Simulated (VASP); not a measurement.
# Ga2O3: accuracy against cost in the SCF threshold and PAW data sets

How sensitive are energy, pressure and forces of Ga2O3 to the SCF threshold and PAW data sets? The series runs use PBE. The SCF threshold tried: EDIFF = 0.01; EDIFF = 0.001; EDIFF = 1E-04; EDIFF = 1E-05; EDIFF = 1E-06; EDIFF = 1E-08. The PAW data sets tried: minimal 64: Ga O; recommended 64: Ga_d O; recommended 54: Ga_d O; gw 64: Ga_d_GW O_GW; hard 64: Ga_h O_h; soft 64: Ga_d O_s. The start is a computed cell from the Materials Project.

Main program and level: VASP 6.6.1; PBE; plane waves and PAW (Ga_d, O), in the first sound run; inputs show where later runs differ.

## 1. Starting point

It takes space group R-3c (No. 167, trigonal). The conventional cell has a = 4.997 Å, b = 4.997 Å, c = 13.451 Å, α = 90.00°, β = 90.00°, γ = 120.00°. Nearest to Ga lie 6 O at 1.93 to 2.08 Å. Nearest to O lie 4 Ga at 1.93 to 2.08 Å. Farther neighbours and most contacts between anions are not listed.

As a file:

```xyz
10
Lattice="2.4987 1.4426 4.4835 -2.4987 1.4426 4.4835 0.0000 -2.8852 4.4835" Properties=species:S:1:pos:R:3 pbc="T T T"
Ga    0.0000    0.0000   11.5082
Ga    0.0000    0.0000    8.6678
Ga    0.0000    0.0000    1.9425
Ga    0.0000    0.0000    4.7829
O     0.7575    1.5732    5.6044
O     0.9837   -1.4426    5.6044
O    -1.7412   -0.1306    5.6044
O    -0.7575   -1.5732    7.8462
O     1.7412    0.1306    7.8462
O    -0.9837    1.4426    7.8462
```

## 2. SCF threshold: EDIFF = 0.01

EDIFF stops the electronic loop; forces need it tighter than energies do. PBE, the usual starting point, adds the gradient of the density.

INCAR reads:

```
SYSTEM = Ga2O3
PREC = Accurate
ENCUT = 520
EDIFF = 0.01
NELM = 100
ISMEAR = -1
SIGMA = 0.05
LREAL = .FALSE.
ALGO = Normal
GGA = PE
NBANDS = 54
LORBIT = 11
LWAVE = .FALSE.
LCHARG = .FALSE.
KPAR = 8
ISIF = 2
```

POSCAR reads:

```
Ga2O3
1.0
    2.4986991939      1.4426246522      4.4835497685
   -2.4986991939      1.4426246522      4.4835497685
    0.0000000000     -2.8852493044      4.4835497685
Ga O
4 6
Direct
    0.8555855800      0.8555855800      0.8555855800
    0.6444144200      0.6444144200      0.6444144200
    0.1444144200      0.1444144200      0.1444144200
    0.3555855800      0.3555855800      0.3555855800
    0.7500000000      0.4468328200      0.0531671800
    0.4468328200      0.0531671800      0.7500000000
    0.0531671800      0.7500000000      0.4468328200
    0.2500000000      0.5531671800      0.9468328200
    0.9468328200      0.2500000000      0.5531671800
    0.5531671800      0.9468328200      0.2500000000
```

KPOINTS reads:

```
Automatic mesh
0
Gamma
7 7 7
0 0 0
```

Potentials, in the order of the species: Ga_d and O (PBE family, release 64).

Run with:

```bash
> mpirun -np 8 vasp_std
```

The log of the run:

```text
[banner, memory and clock lines left out]
running    8 mpi-ranks, on    1 nodes
 distrk:  each k-point on    1 cores,    8 groups
 distr:  one band on    1 cores,    1 groups

 POSCAR found type information on POSCAR GaO
 POSCAR found :  2 types and      10 ions
|                                                                             |
|           W    W    AA    RRRRR   N    N  II  N    N   GGGG   !!!           |
|           W    W   A  A   R    R  NN   N  II  NN   N  G    G  !!!           |
|           W    W  A    A  R    R  N N  N  II  N N  N  G       !!!           |
|           W WW W  AAAAAA  RRRRR   N  N N  II  N  N N  G  GGG   !            |
|           WW  WW  A    A  R   R   N   NN  II  N   NN  G    G                |
|           W    W  A    A  R    R  N    N  II  N    N   GGGG   !!!           |
|                                                                             |
|     For optimal performance we recommend to set                             |
|       NCORE = 2 up to number-of-cores-per-socket                            |
|     NCORE specifies how many cores store one orbital (NPAR=cpu/NCORE).      |
|     This setting can greatly improve the performance of VASP for DFT.       |
|     The default, NCORE=1 might be grossly inefficient on modern             |
|     multi-core architectures or massively parallel machines. Do your        |
|     Unfortunately you need to use the default for GW and RPA                |
|     calculations (for HF NCORE is supported but not extensively tested      |
|     yet).                                                                   |
|                                                                             |

 LDA part: xc-table for (Slater+PW92), standard interpolation
 POSCAR, INCAR and KPOINTS ok, starting setup
 FFT: planning ... GRIDC
 FFT: planning ... GRID_SOFT
 FFT: planning ... GRID
 WAVECAR not read
 entering main loop
       N       E                     dE             d eps       ncg     rms          rms(c)
DAV:   1     0.121330600340E+04    0.12133E+04   -0.40093E+04  5668   0.307E+03
DAV:   2     0.199860735575E+03   -0.10134E+04   -0.95576E+03  4880   0.820E+02
DAV:   3    -0.476232109433E+02   -0.24748E+03   -0.24028E+03  5480   0.263E+02
DAV:   4    -0.671542699806E+02   -0.19531E+02   -0.19296E+02  6026   0.802E+01
DAV:   5    -0.678821431178E+02   -0.72787E+00   -0.72630E+00  6274   0.158E+01    0.172E+01
DAV:   6    -0.591548056145E+02    0.87273E+01   -0.30131E+01  8618   0.609E+01    0.461E+00
DAV:   7    -0.593133433750E+02   -0.15854E+00   -0.29655E+00  5286   0.967E+00    0.324E+00
DAV:   8    -0.592992499901E+02    0.14093E-01   -0.47048E-01  7232   0.572E+00    0.125E+00
DAV:   9    -0.592680472316E+02    0.31203E-01   -0.18217E-01  6594   0.494E+00    0.200E-01
DAV:  10    -0.592690319657E+02   -0.98473E-03   -0.14912E-02  3382   0.115E+00
   1 F= -.59269032E+02 E0= -.59269032E+02  d E =-.323768E-10
```

Elapsed: 18 s, on 8 MPI ranks of Intel Xeon 6975P-C (Granite Rapids), shared host; peak memory 2.8 GiB; 2.3 min of CPU time.

The logs omit lines about the potential files and the build; timing stands in the text.

From OUTCAR (step 2):

```text
ion  position               nearest neighbor table
   1  0.856  0.856  0.856-   9 1.93  10 1.93   8 1.93   7 2.08   5 2.08   6 2.08   2 2.84
   2  0.644  0.644  0.644-   8 1.93  10 1.93   9 1.93   7 2.08   5 2.08   6 2.08   1 2.84
   3  0.144  0.144  0.144-   7 1.93   6 1.93   5 1.93   8 2.08   9 2.08  10 2.08   4 2.84
   4  0.356  0.356  0.356-   5 1.93   6 1.93   7 1.93   8 2.08   9 2.08  10 2.08   3 2.84
   5  0.750  0.447  0.053-   4 1.93   3 1.93   1 2.08   2 2.08
   6  0.447  0.053  0.750-   3 1.93   4 1.93   1 2.08   2 2.08
   7  0.053  0.750  0.447-   3 1.93   4 1.93   1 2.08   2 2.08
   8  0.250  0.553  0.947-   2 1.93   1 1.93   3 2.08   4 2.08
   9  0.947  0.250  0.553-   1 1.93   2 1.93   3 2.08   4 2.08
  10  0.553  0.947  0.250-   1 1.93   2 1.93   3 2.08   4 2.08

  LATTYP: Found a trigonal (rhomboedric) cell.
 ALAT       =     5.3316866070
 COS(alpha) =     0.5607328553

 Subroutine GETGRP returns: Found 12 space group operations
 (whereof  6 operations were pure point group operations)

The static configuration has the point symmetry S_6 .
 The point group associated with its full space group is D_3d.

 Found     44 irreducible k-points:

   k-points           NKPTS =     44   k-points in BZ     NKDIM =     44   number of bands    NBANDS=     54

   dimension x,y,z NGX =    40 NGY =   40 NGZ =   40
   dimension x,y,z NGXF=    80 NGYF=   80 NGZF=   80

   ENCUT  =  520.0 eV  38.22 Ry    6.18 a.u.   9.91  9.91  9.91*2*pi/ulx,y,z

   NELECT =      88.0000    total number of electrons

 k-points in reciprocal lattice and weights: Automatic mesh
   0.00000000  0.00000000  0.00000000       0.003
   0.14285714  0.00000000  0.00000000       0.017
   0.28571429 -0.00000000  0.00000000       0.017
   0.42857143 -0.00000000  0.00000000       0.017
   0.14285714  0.14285714  0.00000000       0.017
   0.28571429  0.14285714 -0.00000000       0.035
   0.42857143  0.14285714 -0.00000000       0.035
  -0.42857143  0.14285714  0.00000000       0.035
  -0.28571429  0.14285714  0.00000000       0.035
[...]
0.42857143  0.42857143  0.42857143       0.006
  -0.42857143  0.42857143  0.42857143       0.017

 average (electrostatic) potential at core
       1 -63.5449       2 -63.5449       3 -63.5449       4 -63.5449       5 -69.1024
       6 -69.1024       7 -69.1024       8 -69.1024       9 -69.1024      10 -69.1024

 E-fermi :   5.6097

 k-point     1 :       0.0000    0.0000    0.0000
  band No.  band energies     occupation
    ...
     40       4.1566      2.00000
     41       4.1722      2.00000
     42       4.1722      2.00000
     43       4.2358      2.00000
     44       4.2358      2.00000
     45       7.2654      0.00000
     46      11.1420      0.00000
     47      11.2897      0.00000
     48      13.3536      0.00000
     49      14.6396      0.00000
    ...

 k-point     2 :       0.1429    0.0000    0.0000
  band No.  band energies     occupation
    ...
     40       3.9408      2.00000
     41       3.9809      2.00000
     42       4.0818      2.00000
     43       4.3015      2.00000
     44       4.3923      2.00000
     45       7.9205      0.00000
     46      11.0653      0.00000
     47      11.5677      0.00000
     48      13.0812      0.00000
     49      13.8610      0.00000
    ...

 k-point     3 :       0.2857   -0.0000    0.0000
  band No.  band energies     occupation
    ...
     40       3.6804      2.00000
     41       3.8378      2.00000
     42       3.8983      2.00000
     43       4.2951      2.00000
     44       4.4462      2.00000
     45       9.1643      0.00000
     46      10.9453      0.00000
     47      11.7379      0.00000
     48      12.4616      0.00000
     49      13.5366      0.00000
    ...

  Total        4.3624420      4.3624420      3.9002432      0.0000000     -0.0000000      0.0000000
  in kB       72.0774945     72.0774945     64.4409144      0.0000000     -0.0000000      0.0000000
  external PRESSURE =      69.5319678 kB  Pullay stress =       0.0000000 kB

  energy-cutoff  :      520.00
  volume of cell :       96.97
      direct lattice vectors                 reciprocal lattice vectors
     2.498699194  1.442624652  4.483549768     0.200104119  0.115530167  0.074345853
    -2.498699194  1.442624652  4.483549768    -0.200104119  0.115530167  0.074345853
     0.000000000 -2.885249304  4.483549768     0.000000000 -0.231060334  0.074345853

 POSITION                                       TOTAL-FORCE (eV/Angst)
 -----------------------------------------------------------------------------------
      0.00000      0.00000     11.50818        -0.000000     -0.000000      0.049467
      0.00000      0.00000      8.66779        -0.000000     -0.000000     -0.049467
      0.00000      0.00000      1.94247        -0.000000     -0.000000     -0.049467
      0.00000      0.00000      4.78286        -0.000000     -0.000000      0.049467
      0.75752      1.57318      5.60444         0.005416     -0.009381      0.000000
      0.98365     -1.44262      5.60444        -0.010833     -0.000000      0.000000
     -1.74118     -0.13056      5.60444         0.005416      0.009381      0.000000
     -0.75752     -1.57318      7.84621        -0.005416      0.009381      0.000000
      1.74118      0.13056      7.84621        -0.005416     -0.009381      0.000000
     -0.98365      1.44262      7.84621         0.010833     -0.000000      0.000000
 -----------------------------------------------------------------------------------
    total drift:                               -0.000000     -0.000000      0.000000

  FREE ENERGIE OF THE ION-ELECTRON SYSTEM (eV)
  ---------------------------------------------------
  free  energy   TOTEN  =       -59.2690319657 eV

  energy  without entropy=      -59.2690319657  energy(sigma->0) =      -59.26903197

 total charge
# of ion       s       p       d       tot
------------------------------------------
    1        0.670   0.735  10.252  11.658
    2        0.670   0.735  10.252  11.658
    3        0.670   0.735  10.252  11.658
    4        0.670   0.735  10.252  11.658
    5        1.559   3.516   0.000   5.075
    6        1.559   3.516   0.000   5.075
    7        1.559   3.516   0.000   5.075
    8        1.559   3.516   0.000   5.075
    9        1.559   3.516   0.000   5.075
   10        1.559   3.516   0.000   5.075
--------------------------------------------------
tot         12.033  24.037  41.010  77.080

[... 3 further parts left out ...]
```

The gap is read on the k-mesh alone, so it is an upper bound where the band edges lie off the mesh. Spin-orbit coupling is off here; it would split degenerate levels.

This step gave:

```
SCF cycles                     : 10
electrons                      : 88
bands                          : 54
irreducible k-points           : 44
symmetry operations            : 12
free energy (TOTEN)            : -59.2690 eV
Fermi energy                   : 5.610 eV
pressure                       : 6.953 GPa
metallic                       : no
valence top at k               : -0.1429, 0.1429, 0
conduction bottom at k         : 0, 0, 0
least direct gap at k          : 0, 0, 0
gap on the k-mesh              : 2.783 eV
least direct gap on the k-mesh : 3.030 eV
```

The series starts at -5.9269 eV an atom and 6.95 GPa, after 10 cycles in 18 s.

## 3. SCF threshold: EDIFF = 0.001

Changes to INCAR since step 2:

```diff
@@ -3,3 +3,3 @@
 ENCUT = 520
-EDIFF = 0.01
+EDIFF = 0.001
 NELM = 100
```

POSCAR is that of step 2.

KPOINTS is that of step 2.

Run with:

```bash
> mpirun -np 8 vasp_std
```

The log of the run:

```text
[banner, memory and clock lines left out]
running    8 mpi-ranks, on    1 nodes
[...]
[... a notice as in an earlier step ...]

 LDA part: xc-table for (Slater+PW92), standard interpolation
 POSCAR, INCAR and KPOINTS ok, starting setup
[...]
entering main loop
       N       E                     dE             d eps       ncg     rms          rms(c)
[... 8 cycles as in an earlier step ...]
DAV:   9    -0.592687790893E+02    0.30471E-01   -0.18951E-01  7610   0.494E+00    0.217E-01
DAV:  10    -0.592694063637E+02   -0.62727E-03   -0.12662E-02  6486   0.110E+00    0.586E-02
DAV:  11    -0.592695396677E+02   -0.13330E-03   -0.14744E-03  3434   0.462E-01
   1 F= -.59269540E+02 E0= -.59269540E+02  d E =-.346037E-10
```

The job ended after 21 s (8 MPI ranks; peak memory 2.8 GiB; 2.6 min of CPU time).

From OUTCAR (step 3):

```text
  Total        6.2136388      6.2136388      5.7499923     -0.0000000      0.0000000      0.0000000
  in kB      102.6634882    102.6634882     95.0029893     -0.0000000      0.0000000      0.0000000
  external PRESSURE =     100.1099886 kB  Pullay stress =       0.0000000 kB

 POSITION                                       TOTAL-FORCE (eV/Angst)
 -----------------------------------------------------------------------------------
      0.00000      0.00000     11.50818        -0.000000     -0.000000      0.047981
      0.00000      0.00000      8.66779        -0.000000     -0.000000     -0.047981
      0.00000      0.00000      1.94247        -0.000000      0.000000     -0.047981
      0.00000      0.00000      4.78286        -0.000000     -0.000000      0.047981
      0.75752      1.57318      5.60444         0.001182     -0.002047      0.000000
      0.98365     -1.44262      5.60444        -0.002364      0.000000     -0.000000
     -1.74118     -0.13056      5.60444         0.001182      0.002047      0.000000
     -0.75752     -1.57318      7.84621        -0.001182      0.002047      0.000000
      1.74118      0.13056      7.84621        -0.001182     -0.002047      0.000000
     -0.98365      1.44262      7.84621         0.002364      0.000000      0.000000
 -----------------------------------------------------------------------------------
    total drift:                               -0.000000     -0.000000      0.000000

  FREE ENERGIE OF THE ION-ELECTRON SYSTEM (eV)
  ---------------------------------------------------
  free  energy   TOTEN  =       -59.2695396677 eV

  energy  without entropy=      -59.2695396677  energy(sigma->0) =      -59.26953967

[... 2 parts as in an earlier step ...]

[... 1 further part left out ...]
[key lines of the parts left out:]
E-fermi :   5.6133
```

Against the run before the energy moves by -0.05 meV an atom and the pressure by +3.06 GPa, after 11 cycles in 21 s.

## 4. SCF threshold: EDIFF = 1E-04

Changes to INCAR since step 3:

```diff
@@ -3,3 +3,3 @@
 ENCUT = 520
-EDIFF = 0.001
+EDIFF = 1E-04
 NELM = 100
```

POSCAR is that of step 3.

KPOINTS is that of step 3.

Run with:

```bash
> mpirun -np 8 vasp_std
```

The log of the run:

```text
[... set-up lines as in an earlier step ...]
 entering main loop
       N       E                     dE             d eps       ncg     rms          rms(c)
[... 9 cycles as in an earlier step ...]
DAV:  10    -0.592694179477E+02   -0.63886E-03   -0.12777E-02  6998   0.110E+00    0.583E-02
DAV:  11    -0.592695694996E+02   -0.15155E-03   -0.16158E-03  5762   0.439E-01    0.183E-02
DAV:  12    -0.592695863816E+02   -0.16882E-04   -0.22734E-04  3816   0.156E-01
   1 F= -.59269586E+02 E0= -.59269586E+02  d E =-.353091E-10
```

Elapsed: 22 s, on 8 MPI ranks; peak memory 2.9 GiB.

OUTCAR, selected parts (step 4):

```text
  Total        5.4428773      5.4428773      4.9687345     -0.0000000      0.0000000      0.0000000
  in kB       89.9287498     89.9287498     82.0948282     -0.0000000      0.0000000      0.0000000
  external PRESSURE =      87.3174426 kB  Pullay stress =       0.0000000 kB

 POSITION                                       TOTAL-FORCE (eV/Angst)
 -----------------------------------------------------------------------------------
      0.00000      0.00000     11.50818         0.000000     -0.000000      0.048999
      0.00000      0.00000      8.66779         0.000000     -0.000000     -0.048999
      0.00000      0.00000      1.94247         0.000000     -0.000000     -0.048999
      0.00000      0.00000      4.78286         0.000000     -0.000000      0.048999
      0.75752      1.57318      5.60444         0.000077     -0.000133      0.000000
      0.98365     -1.44262      5.60444        -0.000153      0.000000      0.000000
     -1.74118     -0.13056      5.60444         0.000077      0.000133      0.000000
     -0.75752     -1.57318      7.84621        -0.000077      0.000133      0.000000
      1.74118      0.13056      7.84621        -0.000077     -0.000133      0.000000
     -0.98365      1.44262      7.84621         0.000153      0.000000      0.000000
 -----------------------------------------------------------------------------------
    total drift:                               -0.000000     -0.000000      0.000000

  FREE ENERGIE OF THE ION-ELECTRON SYSTEM (eV)
  ---------------------------------------------------
  free  energy   TOTEN  =       -59.2695863816 eV

  energy  without entropy=      -59.2695863816  energy(sigma->0) =      -59.26958638

[... 2 parts as in an earlier step ...]

[... 1 further part left out ...]
[key lines of the parts left out:]
E-fermi :   5.6120
```

Against the run before the energy stays within 0.01 meV an atom; the pressure moves by -1.28 GPa, after 12 cycles in 22 s.

## 5. SCF threshold: EDIFF = 1E-05

Changes to INCAR since step 4:

```diff
@@ -3,3 +3,3 @@
 ENCUT = 520
-EDIFF = 1E-04
+EDIFF = 1E-05
 NELM = 100
```

POSCAR is that of step 4.

KPOINTS is that of step 4.

Run with:

```bash
> mpirun -np 8 vasp_std
```

The log of the run:

```text
[... set-up lines as in an earlier step ...]
 entering main loop
       N       E                     dE             d eps       ncg     rms          rms(c)
[... 11 cycles as in an earlier step ...]
DAV:  12    -0.592695883667E+02   -0.18867E-04   -0.24719E-04  5792   0.156E-01    0.126E-02
DAV:  13    -0.592695903060E+02   -0.19393E-05   -0.27761E-05  4422   0.347E-02
   1 F= -.59269590E+02 E0= -.59269590E+02  d E =-.354017E-10
```

It took 23 s on 8 MPI ranks; peak memory 2.9 GiB.

Parts of OUTCAR (step 5):

```text
  Total        5.6402786      5.6402786      5.1681676     -0.0000000      0.0000000      0.0000000
  in kB       93.1902691     93.1902691     85.3899194     -0.0000000      0.0000000      0.0000000
  external PRESSURE =      90.5901525 kB  Pullay stress =       0.0000000 kB

 POSITION                                       TOTAL-FORCE (eV/Angst)
 -----------------------------------------------------------------------------------
      0.00000      0.00000     11.50818         0.000000     -0.000000      0.050234
      0.00000      0.00000      8.66779         0.000000      0.000000     -0.050234
      0.00000      0.00000      1.94247         0.000000      0.000000     -0.050234
      0.00000      0.00000      4.78286         0.000000     -0.000000      0.050234
      0.75752      1.57318      5.60444         0.001811     -0.003136      0.000000
      0.98365     -1.44262      5.60444        -0.003621     -0.000000      0.000000
     -1.74118     -0.13056      5.60444         0.001811      0.003136      0.000000
     -0.75752     -1.57318      7.84621        -0.001811      0.003136      0.000000
      1.74118      0.13056      7.84621        -0.001811     -0.003136      0.000000
     -0.98365      1.44262      7.84621         0.003621     -0.000000     -0.000000
 -----------------------------------------------------------------------------------
    total drift:                               -0.000000     -0.000000      0.000000

  FREE ENERGIE OF THE ION-ELECTRON SYSTEM (eV)
  ---------------------------------------------------
  free  energy   TOTEN  =       -59.2695903060 eV

  energy  without entropy=      -59.2695903060  energy(sigma->0) =      -59.26959031

[... 2 parts as in an earlier step ...]

[... 1 further part left out ...]
[key lines of the parts left out:]
E-fermi :   5.6109
```

Against the run before the energy stays within 0.01 meV an atom; the pressure moves by +0.33 GPa, after 13 cycles in 23 s.

(Part 1 of 3 ends here.)

[Lines on the potential files, build, host, timing and source positions are cut from VASP's logs without a mark.]

[Logs are printed without paths, hosts, clocks, repeated set-up lines and the standing remarks that a program may print on its own settings, such as how far it seeks lower states.]

[Hosts, paths, dates, database ids (printed as entryN), source tags and the programs' standing remarks are cut or masked in the printed files.]

[A measured line is paired with the nearest computed mode of its activity, which favours agreement.]

[In band tables of VASP the shares of atoms and orbitals are scaled to a sum of 1 inside the atoms' spheres.]
